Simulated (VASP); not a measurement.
# CsTlCl2 (alpha-NaFeO2 type (invented)) (R-3m) in VASP: vibrations by perturbation theory with PBE

Aim: the vibrations by perturbation theory of CsTlCl2 (alpha-NaFeO2 type (invented)) with PBE.

Program: VASP 6.6.1. These are calculated values, not measurements. Logs are shortened: lines on timing, memory, paths and dates and some standing lists are left out, and cuts for length are marked.

### 1 The cell of the first run

Symmetry: R-3m, No. 166, trigonal system. Conventional cell: a = 4.810 Å, b = 4.810 Å, c = 23.498 Å, α = 90.00°, β = 90.00°, γ = 120.00°. Cs (site symmetry -3m) has 6 Cl at 3.49 Å within 4.6 Å. Within 4.4 Å of Tl (site symmetry -3m) lie 6 Cl at 3.31 Å. Cl (site symmetry 3m) has 3 Tl at 3.31 Å and 3 Cs at 3.49 Å within 4.4 Å.

### 2 Vibrations by perturbation theory, PBE

File INCAR:

```
PREC = Accurate ; ENCUT = 520
EDIFF = 1E-8 ; ISMEAR = -1
SIGMA = 0.05 ; LREAL = F
LASPH = T ; NELM = 100
ALGO = Normal ; ISIF = 2
LWAVE = F ; LCHARG = F
GGA = PE ; NELECT = 36.04
IBRION = 8 ; NSW = 1
KPAR = 4
```

File KPOINTS:

```
Automatic mesh
0
Gamma
  9 9 9
```

File POSCAR:

```
CsTlCl2
1.0
    2.4048009794      1.3884124928      7.8325733445
   -2.4048009794      1.3884124928      7.8325733445
    0.0000000000     -2.7768249856      7.8325733445
Cs Tl Cl
1 1 2
Direct
    1.0000000000      0.0000000000      0.0000000000
    0.5000000000      0.5000000000      0.5000000000
    0.2435697288      0.2435697288      0.2435697288
    0.7564302712      0.7564302712      0.7564302712
```

Potentials or basis: VASP PAW PBE potentials, release 64 (Cs_sv, Tl_d, Cl).

Command:

```bash
cat potpaw_PBE.64/Cs_sv/POTCAR potpaw_PBE.64/Tl_d/POTCAR potpaw_PBE.64/Cl/POTCAR > POTCAR
mpirun -np 4 vasp_std > vasp.out
```

OUTCAR:

```text
PREC = Accurate
   ENCUT = 520
   EDIFF = 1E-8
   ISMEAR = -1
   LREAL = F
   LASPH = T
   NELM = 100
   ISIF = 2
   GGA = PE
   NELECT = 36.04
   IBRION = 8
   NSW = 1

 ion  position               nearest neighbor table
   1  0.000  0.000  0.000-
   2  0.500  0.500  0.500-   3 3.31   4 3.31   3 3.31   3 3.31   4 3.31   4 3.31
   3  0.244  0.244  0.244-   2 3.31   2 3.31   2 3.31
   4  0.756  0.756  0.756-   2 3.31   2 3.31   2 3.31

  LATTYP: Found a trigonal (rhomboedric) cell.
 ALAT       =     8.3102323793
 COS(alpha) =     0.8325203905

  Lattice vectors:

 A1 = (   2.4048009794,   1.3884124928,   7.8325733445)
 A2 = (  -2.4048009794,   1.3884124928,   7.8325733445)
 A3 = (   0.0000000000,  -2.7768249856,   7.8325733445)

Analysis of symmetry for initial positions (statically):
=====================================================================
 Subroutine PRICEL returns:
 Original cell was already a primitive cell.

 Routine SETGRP: Setting up the symmetry group for a
 trigonal (rhombohedral) supercell.

 Subroutine GETGRP returns: Found 12 space group operations
 (whereof 12 operations were pure point group operations)
 out of a pool of 12 trial point group operations.

The static configuration has the point symmetry D_3d.

Analysis of symmetry for dynamics (positions and initial velocities):
=====================================================================
 Subroutine PRICEL returns:
 Original cell was already a primitive cell.

 Routine SETGRP: Setting up the symmetry group for a
 trigonal (rhombohedral) supercell.

 Subroutine GETGRP returns: Found 12 space group operations
 (whereof 12 operations were pure point group operations)
 out of a pool of 12 trial point group operations.

The dynamic configuration has the point symmetry D_3d.

 Subroutine INISYM returns: Found 12 space group operations
 (whereof 12 operations are pure point group operations),
 and found     1 'primitive' translations

----------------------------------------------------------------------------------------

                                     Primitive cell

  volume of cell :     156.9110

  direct lattice vectors                    reciprocal lattice vectors
     2.404800979  1.388412493  7.832573345     0.207917414  0.120041175  0.042557320
    -2.404800979  1.388412493  7.832573345    -0.207917414  0.120041175  0.042557320
     0.000000000 -2.776824986  7.832573345     0.000000000 -0.240082349  0.042557320

  length of vectors
     8.310232379  8.310232379  8.310232379     0.243825060  0.243825060  0.243825060

  position of ions in fractional coordinates (direct lattice)
     0.000000000  0.000000000  0.000000000
     0.500000000  0.500000000  0.500000000
     0.243569729  0.243569729  0.243569729
     0.756430271  0.756430271  0.756430271

  ion indices of the primitive-cell ions
   primitive index   ion index
                 1           1
                 2           2
                 3           3
                 4           4

[... 115 lines left out ...]
  ext. energy  EPLUGINS =         0.00000000
  ---------------------------------------------------
  free energy    TOTEN  =       -12.58201784 eV

  energy without entropy =      -12.57942758  energy(sigma->0) =      -12.58072271

 E-fermi :   3.5264     XC(G=0):  -7.5474

 val. band max:        3.5172430588   @ k =   0.4444   0.4444   0.3333
 cond. band min:       3.5668956588   @ k =   0.4444   0.3333   0.3333
 fundamental gap:      0.0496526000
 Fermi energy:         3.5263572379

 k-point     1 :       0.0000    0.0000    0.0000
  band No.  band energies     occupation
      1     -19.9314      2.00000
      2     -13.0200      2.00000
      3     -12.9861      2.00000
      4      -9.4405      2.00000
      5      -9.4210      2.00000
      6      -9.4210      2.00000
[... 589 lines left out ...]
     21       5.1922      0.00000
     22       5.6383      0.00000

 [... further k-points ...]
[... 5 lines left out ...]
  --------------------------------------------------------------------------------------
  -------------------------------------------------------------------------------------
  Total        0.2873830      0.2873830      0.1856967      0.0000000      0.0000000      0.0000000
  in kB        2.9343931      2.9343931      1.8961003      0.0000000      0.0000000      0.0000000
  external PRESSURE =       2.5882955 kB  Pullay stress =       0.0000000 kB

 VOLUME and BASIS-vectors are now :
 -----------------------------------------------------------------------------
  energy-cutoff  :      520.00
  volume of cell :      156.91
      direct lattice vectors                 reciprocal lattice vectors
     2.404800979  1.388412493  7.832573345     0.207917414  0.120041175  0.042557320
    -2.404800979  1.388412493  7.832573345    -0.207917414  0.120041175  0.042557320
     0.000000000 -2.776824986  7.832573345     0.000000000 -0.240082349  0.042557320

 POSITION                                       TOTAL-FORCE (eV/Angst)
 -----------------------------------------------------------------------------------
      0.00000      0.00000      0.00000         0.000000     -0.000000      0.000000
      0.00000      0.00000     11.74886         0.000000      0.000000      0.000000
      0.00000      0.00000      5.72333         0.000000     -0.000000      0.000030
      0.00000      0.00000     17.77439         0.000000     -0.000000     -0.000030
 -----------------------------------------------------------------------------------
    total drift:                                0.000000      0.000000      0.000000

  FREE ENERGIE OF THE ION-ELECTRON SYSTEM (eV)
  ---------------------------------------------------
  free  energy   TOTEN  =       -12.5820178390 eV

  energy  without entropy=      -12.5794275823  energy(sigma->0) =      -12.58072271

[... ionic steps 2 to 9 ...]

--------------------------------------- Ionic step       10  -------------------------------------------

------------------------ aborting loop because EDIFF is reached ----------------------------------------

[... ionic steps 11 to 11 ...]

--------------------------------------- Ionic step       12  -------------------------------------------

 Free energy of the ion-electron system (eV)
  ---------------------------------------------------
  ---------------------------------------------------
  free energy    TOTEN  =        -0.21327106 eV

  energy without entropy =       -0.21327098

------------------------ aborting loop because EDIFF is reached ----------------------------------------

 INTERNAL STRAIN TENSOR  FOR ION    3  DIRECTION 3   (eV/Angst):
 -----------------------------------------------------------------------------
    -0.08791  0.00000  0.00000
     0.00000 -0.08791 -0.00000
     0.00000 -0.00000  0.61031

 INTERNAL STRAIN TENSOR FOR ION    4 for displacements in x,y,z  (eV/Angst):
          X           Y           Z          XY          YZ          ZX
  --------------------------------------------------------------------------------
  x     0.00000     0.00000    -0.00000    -0.31299     0.00000    -0.23071
  y    -0.31299     0.31299     0.00000     0.00000    -0.24512     0.00000
  z     0.08791     0.08791    -0.61031     0.00000     0.00000     0.00000

 SECOND DERIVATIVES (NOT SYMMETRIZED)
 ------------------------------------
               1X          1Y          1Z          2X          2Y          2Z          3X          3Y          3Z          4X          4Y          4Z
  1X    -1.015508    0.000000    0.000000    0.052142    0.000000   -0.000000    0.481683    0.000000    0.000000    0.481683    0.000000    0.000000
  1Y     0.000000   -1.015508   -0.000000    0.000000    0.052142    0.000000    0.000000    0.481683    0.000000    0.000000    0.481683    0.000000
  1Z     0.000000    0.000000   -1.708034    0.000000    0.000000    0.932666    0.000000    0.000000    0.387684    0.000000    0.000000    0.387684
  2X     0.052654    0.000000    0.000000   -0.323397    0.000000    0.000000    0.135372    0.000000    0.000000    0.135372    0.000000    0.000000
  2Y     0.000000    0.052654    0.000000    0.000000   -0.323397   -0.000000    0.000000    0.135372    0.000000    0.000000    0.135372    0.000000
  2Z     0.000000    0.000000    0.930189    0.000000    0.000000   -1.623190    0.000000    0.000000    0.346501    0.000000    0.000000    0.346501
  3X     0.481873    0.000000   -0.000000    0.135626    0.000000    0.000000   -0.878942    0.000000    0.000000    0.261444    0.000000    0.000000
  3Y     0.000000    0.481873    0.000000    0.000000    0.135626   -0.000000    0.000000   -0.878942   -0.000000    0.000000    0.261444    0.000000
  3Z     0.000000    0.000000    0.390418    0.000000    0.000000    0.356038    0.000000    0.000000   -1.565098    0.000000    0.000000    0.818641
  4X     0.481873    0.000000   -0.000000    0.135626    0.000000    0.000000    0.261444    0.000000    0.000000   -0.878942    0.000000    0.000000
  4Y     0.000000    0.481873    0.000000    0.000000    0.135626   -0.000000    0.000000    0.261444    0.000000    0.000000   -0.878942   -0.000000
  4Z     0.000000    0.000000    0.390418    0.000000    0.000000    0.356038    0.000000    0.000000    0.818641    0.000000    0.000000   -1.565098

 Eigenvectors and eigenvalues of the dynamical matrix
 ----------------------------------------------------

   1 f  =    4.053718 THz    25.470263 2PiTHz  135.217487 cm-1    16.764824 meV
             X         Y         Z           dx          dy          dz
      0.000000  0.000000  0.000000    -0.000000    0.000000    0.000000
      0.000000  0.000000 11.748860    -0.000000    0.000000    0.000000
      0.000000  0.000000  5.723333    -0.000000    0.000000   -0.707107
      0.000000  0.000000 17.774387     0.000000   -0.000000    0.707107
[... 71 lines left out ...]
  12 f/i=    0.008477 THz     0.053266 2PiTHz    0.282778 cm-1     0.035060 meV
             X         Y         Z           dx          dy          dz
      0.000000  0.000000  0.000000    -0.000000   -0.000000    0.570147
      0.000000  0.000000 11.748860    -0.000000   -0.000000    0.709736
      0.000000  0.000000  5.723333    -0.000000   -0.000000    0.292581
      0.000000  0.000000 17.774387    -0.000000   -0.000000    0.292581

--------------------------------------------------------------------------------------------------------

 ELASTIC MODULI CONTR FROM IONIC RELAXATION (kBar)
 Direction    XX          YY          ZZ          XY          YZ          ZX
 --------------------------------------------------------------------------------
 XX          -1.8205      1.6881      0.4596     -0.0000     -1.3739     -0.0000
 YY           1.6881     -1.8205      0.4596      0.0000      1.3739      0.0000
 ZZ           0.4596      0.4596     -3.1910      0.0000     -0.0000      0.0000
 XY          -0.0000      0.0000      0.0000     -1.7543     -0.0000     -1.2931
 YZ          -1.3739      1.3739     -0.0000     -0.0000     -1.0759     -0.0000
 ZX          -0.0000      0.0000      0.0000     -1.2931     -0.0000     -0.9531
 --------------------------------------------------------------------------------
```

Wall time 47 min (4 MPI ranks of Intel Xeon 6975P-C (Granite Rapids), shared host); peak memory 3 GiB.

What came out:

* Highest phonon frequency at Γ, LO-TO splitting left out: 135 cm⁻¹

Phonon frequencies in cm⁻¹ (negative: imaginary):
| q point | frequencies |
| --- | --- |
| (0.000, 0.000, 0.000) | 0 0 0 28 28 65 80 80 84 94 94 135 |

Caveat: the cell carries a net charge on a neutralising background, which shifts energy and pressure; the cell is charged against a uniform background, so pressure and absolute levels hang on convention; spin-orbit coupling is left out, which moves the levels of the heavy elements.
